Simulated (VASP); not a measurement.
# GePd (Pm-3m) in VASP: further runs

Runs on GePd. Level: PBE. Tasks: single point.

Everything below comes from runs of VASP 6.6.1. Logs are shortened: lines on timing, memory, paths and dates and some standing lists are left out, and cuts for length are marked.

## (1) The cell of the first run

Symmetry: Pm-3m, No. 221, cubic system. Conventional cell: a = 3.107 Å, b = 3.107 Å, c = 3.107 Å, α = 90.00°, β = 90.00°, γ = 90.00°. Ge (site symmetry m-3m) has 8 Pd at 2.69 Å and 6 Ge at 3.11 Å within 3.5 Å. Within 3.5 Å of Pd (site symmetry m-3m) lie 8 Ge at 2.69 Å and 6 Pd at 3.11 Å.

## (2) Single point, PBE

File INCAR:

```
SYSTEM = GePd
PREC     = Accurate       ! precision mode
ENCUT    = 500            ! plane-wave cutoff, eV
EDIFF    = 1E-6           ! SCF threshold, eV
ISMEAR   = -1             ! smearing method
SIGMA    = 0.05           ! smearing width, eV
LREAL    = .False.        ! projectors in reciprocal space
LASPH    = .True.         ! aspherical terms in the spheres
NELM     = 120            ! most SCF steps
ALGO     = Normal         ! electronic algorithm
ISIF     = 2              ! what is computed and relaxed
LWAVE    = .False.        ! write WAVECAR
LCHARG   = .False.        ! write CHGCAR
GGA      = PE             ! functional
NBANDS   = 19             ! bands
GGA_COMPAT= .False.
```

File KPOINTS:

```
regular mesh
0
Gamma
  8 8 8
  0 0 0
```

File POSCAR:

```
GePd
1.0
    3.1069238734      0.0000000000      0.0000000000
    0.0000000000      3.1069238734      0.0000000000
    0.0000000000      0.0000000000      3.1069238734
Ge Pd
1 1
Direct
    0.0000000000      0.0000000000      0.0000000000
    0.5000000000      0.5000000000      0.5000000000
```

Potentials or basis: VASP PAW PBE potentials, release 64 (Ge_d, Pd).

Started as:

```console
$ cat potpaw_PBE.64/Ge_d/POTCAR potpaw_PBE.64/Pd/POTCAR > POTCAR
$ mpirun -np 1 vasp_std > vasp.out
```

OUTCAR:

```text
SYSTEM = GePd
   PREC = Accurate
   ENCUT = 500
   EDIFF = 1E-6
   ISMEAR = -1
   LREAL = .False.
   LASPH = .True.
   NELM = 120
   ISIF = 2
   GGA = PE

 ion  position               nearest neighbor table
   1  0.000  0.000  0.000-   2 2.69   2 2.69   2 2.69   2 2.69   2 2.69   2 2.69   2 2.69   2 2.69

   2  0.500  0.500  0.500-   1 2.69   1 2.69   1 2.69   1 2.69   1 2.69   1 2.69   1 2.69   1 2.69

  LATTYP: Found a simple cubic cell.
 ALAT       =     3.1069238734

  Lattice vectors:

 A1 = (   3.1069238734,   0.0000000000,   0.0000000000)
 A2 = (   0.0000000000,   3.1069238734,   0.0000000000)
 A3 = (   0.0000000000,   0.0000000000,   3.1069238734)

Analysis of symmetry for initial positions (statically):
=====================================================================
 Subroutine PRICEL returns:
 Original cell was already a primitive cell.

 Routine SETGRP: Setting up the symmetry group for a
 simple cubic supercell.

 Subroutine GETGRP returns: Found 48 space group operations
 (whereof 48 operations were pure point group operations)
 out of a pool of 48 trial point group operations.

The static configuration has the point symmetry O_h .

Analysis of symmetry for dynamics (positions and initial velocities):
=====================================================================
 Subroutine PRICEL returns:
 Original cell was already a primitive cell.

 Routine SETGRP: Setting up the symmetry group for a
 simple cubic supercell.

 Subroutine GETGRP returns: Found 48 space group operations
 (whereof 48 operations were pure point group operations)
 out of a pool of 48 trial point group operations.

The dynamic configuration has the point symmetry O_h .

 Subroutine INISYM returns: Found 48 space group operations
 (whereof 48 operations are pure point group operations),
 and found     1 'primitive' translations

----------------------------------------------------------------------------------------

                                     Primitive cell

  volume of cell :      29.9911

  direct lattice vectors                    reciprocal lattice vectors
     3.106923873  0.000000000  0.000000000     0.321861764  0.000000000  0.000000000
     0.000000000  3.106923873  0.000000000     0.000000000  0.321861764  0.000000000
     0.000000000  0.000000000  3.106923873     0.000000000  0.000000000  0.321861764

  length of vectors
     3.106923873  3.106923873  3.106923873     0.321861764  0.321861764  0.321861764

  position of ions in fractional coordinates (direct lattice)
     0.000000000  0.000000000  0.000000000
     0.500000000  0.500000000  0.500000000

  ion indices of the primitive-cell ions
   primitive index   ion index
                 1           1
                 2           2

----------------------------------------------------------------------------------------

 KPOINTS: regular mesh

Automatic generation of k-mesh.
 Grid dimensions read from file:
 generate k-points for:    8    8    8

 Generating k-lattice:

  Cartesian coordinates                     Fractional coordinates (reciprocal lattice)
     0.040232721  0.000000000  0.000000000     0.125000000  0.000000000  0.000000000
     0.000000000  0.040232721  0.000000000     0.000000000  0.125000000  0.000000000
     0.000000000  0.000000000  0.040232721     0.000000000  0.000000000  0.125000000

  Length of vectors
     0.040232721  0.040232721  0.040232721

  Shift w.r.t. Gamma in fractional coordinates (k-lattice)
     0.000000000  0.000000000  0.000000000

 Subroutine IBZKPT returns following result:
 ===========================================

 Found     35 irreducible k-points:

 Following reciprocal coordinates:
            Coordinates               Weight
  0.000000  0.000000  0.000000      1.000000
  0.125000  0.000000  0.000000      6.000000
  0.250000  0.000000  0.000000      6.000000
  0.375000  0.000000  0.000000      6.000000
  0.500000  0.000000  0.000000      3.000000
  0.125000  0.125000  0.000000     12.000000
[... 16 lines left out ...]
  0.375000  0.375000  0.125000     24.000000
  0.500000  0.375000  0.125000     24.000000
 [... further k-points ...]
   k-points           NKPTS =     35   k-points in BZ     NKDIM =     35   number of bands    NBANDS=     19
   number of dos      NEDOS =    301   number of ions     NIONS =      2
   total plane-waves  NPLWV =  13824
   dimension x,y,z NGX =    24 NGY =   24 NGZ =   24
   dimension x,y,z NGXF=    48 NGYF=   48 NGZF=   48
   ions per type =               1   1
   NGX,Y,Z   is equivalent  to a cutoff of  12.84, 12.84, 12.84 a.u.
   NGXF,Y,Z  is equivalent  to a cutoff of  25.68, 25.68, 25.68 a.u.
 SYSTEM =  GePd
   PREC   = accura    normal or accurate (medium, high low for compatibility)
   ISTART =      0    job   : 0-new  1-cont  2-samecut
   ICHARG =      2    charge: 1-file 2-atom 10-const
   ISPIN  =      1    spin polarized calculation?
   LNONCOLLINEAR =      F non collinear calculations
   LSORBIT =      F    spin-orbit coupling
   LASPH  =      T    aspherical Exc in radial PAW
   ENCUT  =  500.0 eV  36.75 Ry    6.06 a.u.   5.66  5.66  5.66*2*pi/ulx,y,z
   NELM   =    120;   NELMIN=  2; NELMDL= -5     # of ELM steps
   EDIFF  = 0.1E-05   stopping-criterion for ELM
   LREAL  =      F    real-space projection
   EDIFFG = 0.1E-04   stopping-criterion for IOM
   NSW    =      0    number of steps for IOM
   IBRION =     -1    ionic relax: 0-MD 1-quasi-New 2-CG
   NFREE  =      0    steps in history (QN), initial steepest desc. (CG)
   ISIF   =      2    stress and relaxation
   ISYM   =      2    0-nonsym 1-usesym 2-fastsym
   POTIM  = 0.5000    time-step for ionic-motion
   TEBEG  =    0.0;   TEEND  =   0.0 temperature during run
   PSTRESS=    0.0 pullay stress
   NELECT =      24.0000    total number of electrons
   NUPDOWN=      -1.0000    fix difference up-down
   EMIN   =  10.00;   EMAX   =-10.00  energy-range for DOS
   EFERMI =   0.00;   METHOD = LEGACY
   ISMEAR =    -1;   SIGMA  =   0.05  broadening in eV -4-tet -1-fermi 0-gaus
   EFERMI_NEDOS =   21; number of points for ismear=-14 and -15
   IALGO  =     38    algorithm
   IMIX   =      4    mixing-type and parameters
     AMIX     =   0.40;   BMIX     =  1.00
     AMIX_MAG =   1.60;   BMIX_MAG =  1.00
  volume/ion in A,a.u.               =      15.00       101.19
  Fermi-wavevector in a.u.,A,eV,Ry     =   1.519899  2.872192 31.430709  2.310092
  Thomas-Fermi vector in A             =   2.628822
   LORBIT       =      0    0 simple, 1 ext, 2 COOP (PROOUT), +10 PAW based schemes
   GGA     = PE    functional components
   LHFCALC =     F    Hartree Fock is set to
   AEXX    =    0.0000 exact exchange contribution
   IVDW    =     0    specifies the selected vdW correction
   LEPSILON=     F    determine dielectric tensor
   LRPA    =     F    only Hartree local field effects (RPA)
 non-spin polarized calculation
  energy-cutoff  :      500.00
  volume of cell :       29.99
 maximum number of plane-waves:       772
 NGX is ok and might be reduce to    24
   NGX = 11   NGY = 11   NGZ = 11

 number of electron      24.0000024 magnetization

 Free energy of the ion-electron system (eV)
  ---------------------------------------------------
  ext. energy  EPLUGINS =         0.00000000
  ---------------------------------------------------
  free energy    TOTEN  =       -10.18530926 eV

  energy without entropy =      -10.17813585  energy(sigma->0) =      -10.18172255

 E-fermi :  10.0590     XC(G=0): -12.7874

 val. band max:        9.9920133168   @ k =   0.3750   0.3750   0.1250
 cond. band min:      10.1543439437   @ k =   0.5000   0.3750   0.3750
 fundamental gap:      0.1623306269
 Fermi energy:        10.0590024985

 k-point     1 :       0.0000    0.0000    0.0000
  band No.  band energies     occupation
      1     -14.8821      2.00000
      2     -14.8821      2.00000
      3     -14.8185      2.00000
      4     -14.8185      2.00000
      5     -14.8185      2.00000
      6      -2.6110      2.00000
[... 11 lines left out ...]
     18      28.2992      0.00000
     19      28.2992      0.00000

 k-point     2 :       0.1250    0.0000    0.0000
  band No.  band energies     occupation
      1     -14.8813      2.00000
      2     -14.8723      2.00000
      3     -14.8211      2.00000
      4     -14.8211      2.00000
      5     -14.8180      2.00000
      6      -2.3649      2.00000
[... 11 lines left out ...]
     18      27.0791      0.00000
     19      27.0791      0.00000

 k-point     3 :       0.2500    0.0000    0.0000
  band No.  band energies     occupation
      1     -14.8793      2.00000
      2     -14.8485      2.00000
      3     -14.8273      2.00000
      4     -14.8273      2.00000
      5     -14.8167      2.00000
      6      -1.6489      2.00000
[... 11 lines left out ...]
     18      24.1894      0.00000
     19      24.1894      0.00000

 k-point     4 :       0.3750    0.0000    0.0000
  band No.  band energies     occupation
      1     -14.8772      2.00000
      2     -14.8335      2.00000
      3     -14.8335      2.00000
      4     -14.8247      2.00000
      5     -14.8154      2.00000
      6      -0.5695      2.00000
[... 11 lines left out ...]
     18      21.5927      0.00000
     19      22.9069      0.00000

 k-point     5 :       0.5000    0.0000    0.0000
  band No.  band energies     occupation
      1     -14.8764      2.00000
      2     -14.8361      2.00000
      3     -14.8361      2.00000
      4     -14.8149      2.00000
      5     -14.8148      2.00000
      6       0.2395      2.00000
[... 11 lines left out ...]
     18      20.2068      0.00000
     19      21.8971      0.00000
[... 334 lines left out ...]
      2     -14.8482      2.00000
      3     -14.8384      2.00000
      4     -14.8306      2.00000
      5     -14.8083      2.00000
      6       0.2117      2.00000
[... 11 lines left out ...]
     18      23.3127      0.00000
     19      25.6214      0.00000

 k-point    22 :       0.5000    0.2500    0.1250
  band No.  band energies     occupation
      1     -14.8525      2.00000
      2     -14.8474      2.00000
      3     -14.8413      2.00000
      4     -14.8306      2.00000
      5     -14.7990      2.00000
      6       0.7177      2.00000
[... 11 lines left out ...]
     18      23.8550      0.00000
     19      25.9473      0.00000

 k-point    23 :       0.3750    0.3750    0.1250
  band No.  band energies     occupation
      1     -14.8587      2.00000
      2     -14.8401      2.00000
      3     -14.8395      2.00000
      4     -14.8383      2.00000
      5     -14.7919      2.00000
      6       0.7609      2.00000
[... 11 lines left out ...]
     18      23.3759      0.00000
     19      26.6296      0.00000

 k-point    24 :       0.5000    0.3750    0.1250
  band No.  band energies     occupation
      1     -14.8629      2.00000
      2     -14.8423      2.00000
      3     -14.8391      2.00000
      4     -14.8379      2.00000
      5     -14.7838      2.00000
      6       1.0367      2.00000
[... 11 lines left out ...]
     18      24.7267      0.00000
     19      25.1138      0.00000

 [... further k-points ...]

------------------------ aborting loop because EDIFF is reached ----------------------------------------

  FORCE on cell =-STRESS in cart. coord.  units (eV):
  Direction    XX          YY          ZZ          XY          YZ          ZX
  --------------------------------------------------------------------------------------
  -------------------------------------------------------------------------------------
  Total        1.7722526      1.7722526      1.7722526     -0.0000000     -0.0000000     -0.0000000
  in kB       94.6769735     94.6769735     94.6769735     -0.0000000     -0.0000000     -0.0000000
  external PRESSURE =      94.6769735 kB  Pullay stress =       0.0000000 kB

 VOLUME and BASIS-vectors are now :
 -----------------------------------------------------------------------------
  energy-cutoff  :      500.00
  volume of cell :       29.99
      direct lattice vectors                 reciprocal lattice vectors
     3.106923873  0.000000000  0.000000000     0.321861764  0.000000000  0.000000000
     0.000000000  3.106923873  0.000000000     0.000000000  0.321861764  0.000000000
     0.000000000  0.000000000  3.106923873     0.000000000  0.000000000  0.321861764

 POSITION                                       TOTAL-FORCE (eV/Angst)
 -----------------------------------------------------------------------------------
      0.00000      0.00000      0.00000         0.000000      0.000000      0.000000
      1.55346      1.55346      1.55346         0.000000      0.000000      0.000000
 -----------------------------------------------------------------------------------
    total drift:                                0.000000      0.000000     -0.000000

  FREE ENERGIE OF THE ION-ELECTRON SYSTEM (eV)
  ---------------------------------------------------
  free  energy   TOTEN  =       -10.1853092586 eV

  energy  without entropy=      -10.1781358479  energy(sigma->0) =      -10.18172255
```

Run time: 7.9 s. Hardware: 1 thread of AMD EPYC 9R45 (Zen 5), shared host; peak memory 0.12 GiB.

Results:

```
Free energy            : -10.1853 eV
Pressure               : 9.5 GPa
Band gap on the k mesh : zero (bands 12 and 13 overlap by 3.77 eV)
```

Caveat: the cell stands under pressure.

## (3) Single point, PBE

This run uses another cell than the first one, of 15.63 Å³/atom.

File INCAR:

```
PREC = Accurate
ENCUT = 500
EDIFF = 1E-6
ISMEAR = -1
SIGMA = 0.05
LREAL = False
LASPH = True
NELM = 120
ALGO = Normal
ISIF = 2
LWAVE = False
LCHARG = False
GGA = PE
NBANDS = 19
GGA_COMPAT = False
```

File KPOINTS:

```
regular mesh
0
Gamma
  8 8 8
```

File POSCAR:

```
GePd
1.0
    3.1503829828      0.0000000000      0.0000000000
    0.0000000000      3.1503829828      0.0000000000
    0.0000000000      0.0000000000      3.1503829828
Ge Pd
1 1
Direct
    0.0000000000      0.0000000000      0.0000000000
    0.5000000000      0.5000000000      0.5000000000
```

Potentials or basis: VASP PAW PBE potentials, release 64 (Ge_d, Pd).

Started as:

```console
$ cat potpaw_PBE.64/Ge_d/POTCAR potpaw_PBE.64/Pd/POTCAR > POTCAR
$ mpirun -np 1 vasp_std > vasp.out
```

Run time: 8.5 s. Hardware: 1 thread of AMD EPYC 9R45 (Zen 5), shared host; peak memory 0.12 GiB.

The run converged. Its results:

| Property | Result |
| --- | --- |
| Free energy | -10.2350 eV |
| Pressure | 3.0 GPa |
| Band gap on the k mesh | zero (bands 12 and 13 overlap by 3.91 eV) |

Levels at points of the mesh, in eV from the Fermi level:
```csv
k point,band 8,band 9,band 10,band 11,band 12,band 13,band 14,band 15,band 16,band 17
"(0.00, 0.00, 0.00)",-4.40,-2.43,-2.43,-2.43,2.28,2.28,2.28,6.55,9.45,9.45
"(0.50, 0.00, 0.00)",-4.06,-3.65,-3.65,-2.36,-1.18,6.46,6.46,8.05,8.68,10.04
"(0.50, 0.50, 0.00)",-3.70,-3.70,-3.08,-3.08,-1.66,-0.45,2.32,5.54,11.91,11.91
"(0.50, 0.50, 0.50)",-5.85,-5.06,-1.61,-1.61,3.04,3.04,3.04,3.27,3.27,3.27
```

Caveat: the cell stands under pressure.
